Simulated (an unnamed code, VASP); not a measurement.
# Cross-check of TiS2 (1T-TiS2, 2 layers, AB stacking) between VASP and the unnamed code, part 2 of 2

Wanted: the spread between two codes on one cell, functional and k mesh. Of the first pair: The structure shown is the start of the unnamed-code relaxation below; VASP solves that cell, so the two are compared at the walk's first step.

VASP 6.6.1 and the unnamed code.

So far: The structure; the unnamed code: relaxation, PBE with D3(BJ).

**3. VASP: single point, PBE with D3(BJ), start cell, pair 1**

Level of this step: PBE with D3(BJ), no spin polarisation; plane waves and PAW (S, Ti_sv) (VASP).

The same cell, functional, mesh and smearing now go to VASP, with its own data sets.

Lines of VASP's logs that name or quote its potential files are left out.

INCAR reads:

```
SYSTEM = TiS2
PREC = Accurate
ENCUT = 400
EDIFF = 1E-06
NELM = 120
ISMEAR = -1
SIGMA = 0.05
LREAL = .FALSE.
ALGO = Normal
GGA = PE
IVDW = 12
NBANDS = 30
LASPH = .TRUE.
LORBIT = 11
LWAVE = .FALSE.
LCHARG = .FALSE.
ISIF = 2
LDIPOL = .TRUE.
IDIPOL = 3
DIPOL = 0.5 0.5 0.5
LVHAR = .TRUE.
GGA_COMPAT = .FALSE.
NELMDL = -8
KPAR = 2
```

POSCAR reads:

```
TiS2
1.0
    3.4100000000      0.0000000000      0.0000000000
   -1.7050000000      2.9531470000      0.0000000000
    0.0000000000      0.0000000000     25.5277660000
S Ti
4 2
Direct
    0.6666666102      0.3333332205      0.3133842578
    0.3333332205      0.6666664409      0.4353644968
    0.0000000000      0.0000000000      0.5646355032
    0.6666666102      0.3333332205      0.6866157422
    0.0000000000      0.0000000000      0.3743743577
    0.3333332205      0.6666664409      0.6256256031
```

KPOINTS reads:

```
Automatic mesh
0
Gamma
12 12 1
0 0 0
```

PAW data sets: S and Ti_sv (PBE family, release 64).

Run with:

```
> mpirun -np 2 vasp_std
```

Numbers of over 12 decimals in the logs are rounded to 6 here.

The log of the run:

```text
[banner, memory and clock lines left out]
running    2 mpi-ranks, on    1 nodes
 distrk:  each k-point on    1 cores,    2 groups
 distr:  one band on    1 cores,    1 groups

 POSCAR found type information on POSCAR S Ti
 POSCAR found :  2 types and       6 ions
 LDA part: xc-table for (Slater+PW92), standard interpolation
 POSCAR, INCAR and KPOINTS ok, starting setup
 FFT: planning ... GRIDC
 FFT: planning ... GRID_SOFT
 FFT: planning ... GRID
 WAVECAR not read
 entering main loop
       N       E                     dE             d eps       ncg     rms          rms(c)
DAV:   1     0.420359992396E+03    0.42036E+03   -0.20190E+04  1348   0.118E+03
DAV:   2     0.125314014095E+02   -0.40783E+03   -0.39596E+03  1414   0.347E+02
DAV:   3    -0.414931246284E+02   -0.54025E+02   -0.53089E+02  1754   0.118E+02
DAV:   4    -0.473506027327E+02   -0.58575E+01   -0.58515E+01  1816   0.329E+01
DAV:   5    -0.478401805348E+02   -0.48958E+00   -0.48954E+00  1554   0.708E+00
DAV:   6    -0.478517753471E+02   -0.11595E-01   -0.11595E-01  1656   0.154E+00
DAV:   7    -0.478524891967E+02   -0.71385E-03   -0.71385E-03  1706   0.257E-01
DAV:   8    -0.478524964048E+02   -0.72081E-05   -0.72079E-05  1568   0.366E-02    0.193E+01
DAV:   9    -0.429262224392E+02    0.49263E+01   -0.73396E+01  1530   0.562E+01    0.190E+01
DAV:  10    -0.407181389234E+02    0.22081E+01   -0.51080E+01  1534   0.447E+01    0.874E+00
DAV:  11    -0.394980972900E+02    0.12200E+01   -0.72479E+00  1526   0.180E+01    0.355E+00
DAV:  12    -0.397424651291E+02   -0.24437E+00   -0.12222E+00  1628   0.548E+00    0.451E+00
DAV:  13    -0.394990739868E+02    0.24339E+00   -0.15226E+00  1532   0.788E+00    0.131E+00
DAV:  14    -0.394971859316E+02    0.18881E-02   -0.87404E-02  1464   0.200E+00    0.503E-01
[...]
DAV:  24    -0.394953971643E+02   -0.12499E-04   -0.15217E-05  1314   0.251E-02    0.471E-03
DAV:  25    -0.394954125901E+02   -0.15426E-04   -0.23413E-06   996   0.949E-03    0.385E-03
DAV:  26    -0.394954326231E+02   -0.20033E-04   -0.70773E-07   664   0.413E-03    0.447E-03
DAV:  27    -0.394954370290E+02   -0.44059E-05   -0.43626E-07   570   0.403E-03    0.558E-03
DAV:  28    -0.394954474256E+02   -0.10397E-04   -0.13138E-06   804   0.940E-03    0.174E-03
DAV:  29    -0.394954514849E+02   -0.40594E-05   -0.68953E-07   646   0.350E-03    0.102E-03
DAV:  30    -0.394954527777E+02   -0.12928E-05   -0.22743E-07   570   0.239E-03    0.894E-04
DAV:  31    -0.394954531853E+02   -0.40755E-06   -0.81381E-08   570   0.124E-03
   1 F= -.41298551E+02 E0= -.41292667E+02  d E =-.117677E-01
```

From OUTCAR (step 3):

```text
ion  position               nearest neighbor table
   1  0.667  0.333  0.313-   5 2.51   5 2.51   5 2.51
   2  0.333  0.667  0.435-   5 2.51   5 2.51   5 2.51
   3  0.000  0.000  0.565-   6 2.51   6 2.51   6 2.51
   4  0.667  0.333  0.687-   6 2.51   6 2.51   6 2.51
   5  0.000  0.000  0.374-   1 2.51   1 2.51   2 2.51   1 2.51   2 2.51   2 2.51
   6  0.333  0.667  0.626-   3 2.51   3 2.51   3 2.51   4 2.51   4 2.51   4 2.51

  LATTYP: Found a hexagonal cell.
 ALAT       =     3.4100000000
 C/A-ratio  =     7.4861483871

 Subroutine GETGRP returns: Found 12 space group operations
 (whereof  6 operations were pure point group operations)

The static configuration has the point symmetry C_3v.
 The point group associated with its full space group is D_3d.

 Found     19 irreducible k-points:

   k-points           NKPTS =     19   k-points in BZ     NKDIM =     19   number of bands    NBANDS=     30

   dimension x,y,z NGX =    24 NGY =   24 NGZ =  168
   dimension x,y,z NGXF=    48 NGYF=   48 NGZF=  336

   ENCUT  =  400.0 eV  29.40 Ry    5.42 a.u.   5.56  5.56 41.63*2*pi/ulx,y,z

   NELECT =      48.0000    total number of electrons

 k-points in reciprocal lattice and weights: Automatic mesh
   0.00000000  0.00000000  0.00000000       0.007
   0.08333333 -0.00000000  0.00000000       0.042
   0.16666667  0.00000000  0.00000000       0.042
   0.25000000 -0.00000000  0.00000000       0.042
   0.33333333 -0.00000000  0.00000000       0.042
   0.41666667  0.00000000  0.00000000       0.042
   0.50000000 -0.00000000  0.00000000       0.021
   0.08333333  0.08333333  0.00000000       0.042
   0.16666667  0.08333333  0.00000000       0.083
[...]
0.33333333  0.25000000  0.00000000       0.083
   0.33333333  0.33333333  0.00000000       0.014

 dipolmoment           0.000000      0.000000      0.000008 electrons x Angstroem

 average (electrostatic) potential at core
       1 -91.8828       2 -91.8988       3 -91.8988       4 -91.8827       5 -82.7234
       6 -82.7233

 E-fermi :  -0.8781

 k-point     1 :       0.0000    0.0000    0.0000
  band No.  band energies     occupation
    ...
     16      -2.9306      2.00000
     17      -2.9198      2.00000
     18      -2.9198      2.00000
     19      -2.7332      2.00000
     20      -1.9838      2.00000
     21      -0.6177      0.01089
     22      -0.6177      0.01089
     23      -0.5803      0.00517
     24      -0.5803      0.00517
     25      -0.2334      0.00001
    ...

 k-point     2 :       0.0833   -0.0000    0.0000
  band No.  band energies     occupation
    ...
     20      -1.8299      2.00000
     21      -1.3016      1.99958
     22      -1.2610      1.99906
     23      -0.9758      1.75191
     24      -0.9430      1.57125
     25      -0.1844      0.00000
     26      -0.1432      0.00000
     27       0.0916      0.00000
     28       0.1077      0.00000
     29       0.1720      0.00000
    ...

 k-point     3 :       0.1667    0.0000    0.0000
  band No.  band energies     occupation
    ...
     20      -2.3699      2.00000
     21      -2.0893      2.00000
     22      -1.7237      2.00000
     23      -1.4118      1.99995
     24      -1.3745      1.99990
     25      -0.3032      0.00002
     26      -0.2558      0.00001
     27       0.4350      0.00000
     28       0.4538      0.00000
     29       0.4580      0.00000
    ...

 Edisp (eV)   -1.80310

  Total      -5.59897    -5.59897   -10.33356     0.00000    -0.00000     0.00000
  in kB     -34.89525   -34.89525   -64.40329     0.00000    -0.00000     0.00000
  external pressure =      -44.73 kB  Pullay stress =        0.00 kB

  energy-cutoff  :      400.00
  volume of cell :      257.07
      direct lattice vectors                 reciprocal lattice vectors
     3.410000000  0.000000000  0.000000000     0.293255132  0.169310908  0.000000000
    -1.705000000  2.953147000  0.000000000     0.000000000  0.338621816  0.000000000
     0.000000000  0.000000000 25.527766000     0.000000000  0.000000000  0.039173032

 POSITION                                       TOTAL-FORCE (eV/Angst)
 -----------------------------------------------------------------------------------
      1.70500      0.98438      8.00000        -0.000000     -0.000000      1.549928
      0.00000      1.96876     11.11388        -0.000000      0.000000     -1.498020
      0.00000      0.00000     14.41388         0.000000      0.000000      1.498020
      1.70500      0.98438     17.52777         0.000000     -0.000000     -1.549928
      0.00000      0.00000      9.55694         0.000000      0.000000      0.049722
      0.00000      1.96876     15.97082        -0.000000      0.000000     -0.049722
 -----------------------------------------------------------------------------------
    total drift:                               -0.000000      0.001914      0.002769

  FREE ENERGIE OF THE ION-ELECTRON SYSTEM (eV)
  ---------------------------------------------------
  free  energy   TOTEN  =       -41.2985510956 eV

  energy  without entropy=      -41.2867834071  energy(sigma->0) =      -41.29266725

 vacuum level on the upper side and lower side of the slab         5.042         5.041

 total charge
# of ion       s       p       d       tot
------------------------------------------
    1        1.360   2.321   0.000   3.681
    2        1.361   2.320   0.000   3.680
    3        1.361   2.320   0.000   3.680
    4        1.360   2.321   0.000   3.681
    5        2.172   6.156   1.731  10.059
    6        2.172   6.156   1.731  10.059
--------------------------------------------------
tot          9.786  21.592   3.462  34.840

[... 3 further parts left out ...]
```

This run has no spin polarisation, so a moment on Ti, if there is one, isn't seen.

**4. Differences**

Known differences besides the potentials themselves: the cutoff is 420 eV in the unnamed code and 400 eV in VASP. Total energies have different zeros and are not compared.

Forces (eV/Å; atoms numbered as in POSCAR):

| atom | unnamed code x, y, z | VASP x, y, z |
| --- | --- | --- |
| S1 | 0.000, 0.000, 1.563 | 0.000, 0.000, 1.550 |
| S2 | 0.000, 0.000, -1.511 | 0.000, 0.000, -1.498 |
| S3 | 0.000, 0.000, 1.511 | 0.000, 0.000, 1.498 |
| S4 | 0.000, 0.000, -1.563 | 0.000, 0.000, -1.550 |
| Ti5 | 0.000, 0.000, 0.051 | 0.000, 0.000, 0.050 |
| Ti6 | 0.000, 0.000, -0.051 | 0.000, 0.000, -0.050 |

The forces differ by 6.3 meV/Å r.m.s., which is 0.9 % of the r.m.s. force of 0.719 eV/Å (both taken over all components). Where the cell holds vacuum, a pressure given here is an average over it and none of the material.

**5. The unnamed code: relaxation, PBE with D3(BJ)**

This run makes the geometry at which the two programs are then compared.

The structure compared here is the end of the unnamed-code relaxation.

This is the run of step 2 again, met here at its other cell.

**6. VASP: single point, PBE with D3(BJ), cell relaxed in part, pair 2**

The same cell, functional, mesh and smearing now go to VASP, with its own data sets.

Changes to INCAR since step 3:

```diff
@@ -2,3 +2,3 @@
 PREC = Accurate
-ENCUT = 400
+ENCUT = 500
 EDIFF = 1E-06
```

POSCAR reads:

```
TiS2
1.0
    3.3645252073      0.0000000000      0.0000000000
   -1.6822626036      2.9137643012      0.0000000000
    0.0000000000      0.0000000000     25.5277657845
S Ti
4 2
Direct
    0.6666666667      0.3333333333      0.3296710907
    0.3333333333      0.6666666667      0.4418460531
    0.0000000000      0.0000000000      0.5581539500
    0.6666666667      0.3333333333      0.6703289060
    0.0000000000      0.0000000000      0.3859097982
    0.3333333333      0.6666666667      0.6140902020
```

KPOINTS is that of step 3.

Run with:

```
> mpirun -np 2 vasp_std
```

The log of the run:

```text
[... set-up lines as in an earlier step ...]
 entering main loop
       N       E                     dE             d eps       ncg     rms          rms(c)
DAV:   1     0.488753110249E+03    0.48875E+03   -0.22231E+04  1308   0.139E+03
DAV:   2     0.243863502082E+02   -0.46437E+03   -0.44959E+03  1382   0.382E+02
DAV:   3    -0.399314852878E+02   -0.64318E+02   -0.62079E+02  1842   0.130E+02
DAV:   4    -0.467277287651E+02   -0.67962E+01   -0.67790E+01  1826   0.363E+01
[...]
DAV:  28    -0.398430105154E+02   -0.35727E-05   -0.19546E-07   680   0.182E-03    0.950E-04
DAV:  29    -0.398430116411E+02   -0.11257E-05   -0.66809E-08   570   0.170E-03    0.535E-04
DAV:  30    -0.398430119059E+02   -0.26479E-06   -0.25771E-08   570   0.807E-04
   1 F= -.41821666E+02 E0= -.41818565E+02  d E =-.620218E-02
```

From OUTCAR (step 6):

```text
 Edisp (eV)   -1.97865

  Total      -0.07117    -0.07117    -0.06381    -0.00000     0.00000    -0.00000
  in kB      -0.45565    -0.45565    -0.40851    -0.00000     0.00000    -0.00000
  external pressure =       -0.44 kB  Pullay stress =        0.00 kB

 POSITION                                       TOTAL-FORCE (eV/Angst)
 -----------------------------------------------------------------------------------
      1.68226      0.97125      8.41577         0.000000     -0.000000     -0.004858
     -0.00000      1.94251     11.27934         0.000000     -0.000000      0.010831
      0.00000      0.00000     14.24842        -0.000000      0.000000     -0.010831
      1.68226      0.97125     17.11200        -0.000000      0.000000      0.004858
      0.00000      0.00000      9.85141        -0.000000      0.000000      0.002504
     -0.00000      1.94251     15.67635         0.000000     -0.000000     -0.002504
 -----------------------------------------------------------------------------------
    total drift:                               -0.000000      0.000000     -0.000003

  FREE ENERGIE OF THE ION-ELECTRON SYSTEM (eV)
  ---------------------------------------------------
  free  energy   TOTEN  =       -41.8216664363 eV

  energy  without entropy=      -41.8154642577  energy(sigma->0) =      -41.81856535

[... 1 part as in an earlier step ...]

[... 2 further parts left out ...]
[key lines of the parts left out:]
E-fermi :  -0.6890
```

**7. Side by side**

What differs besides the data sets and the points named for the pairs above, as far as they apply: the cutoff is 420 eV in the unnamed code and 500 eV in VASP; the unnamed code's pressure holds a Pulay correction, VASP's none. Total energies have different zeros and are not compared.

The two programs side by side:

| quantity | unnamed code | VASP | difference |
| --- | --- | --- | --- |
| pressure (GPa) | -0.01 | -0.04 | +0.03 |
| work function, lower of the two faces (eV) | 5.83 | 5.82 | +0.01 |
| work function, higher of the two faces (eV) | 5.83 | 5.82 | +0.01 |

The largest component of a force difference here is 6 meV/Å. Where the cell holds vacuum, a pressure given here is an average over it and none of the material.

**8. What came out**

- r.m.s. force difference (single point, PBE with D3(BJ), start cell, pair 1): 0.87 % of the r.m.s. force
- difference in work function, higher of the two faces (single point, PBE with D3(BJ), cell relaxed in part, pair 2): 0.0091 eV

What this shows: The r.m.s. force difference is 0.87 % of the r.m.s. force (single point, PBE with D3(BJ), start cell, pair 1), within the 3 % picked in this series as the mark of a large difference. Such differences can come from data sets, numerical settings and the points named under the comparisons, not from the functional's error against experiment.

[Lines on the potential files, build, host, timing and source positions are cut from VASP's logs without a mark.]

[Logs are printed without paths, hosts, clocks, repeated set-up lines and the standing remarks that a program may print on its own settings, such as how far it seeks lower states.]

[Hosts, paths, dates, database ids (printed as entryN), source tags and the programs' standing remarks are cut or masked in the printed files.]

[VASP runs that did not converge can be left out without a line of their own.]
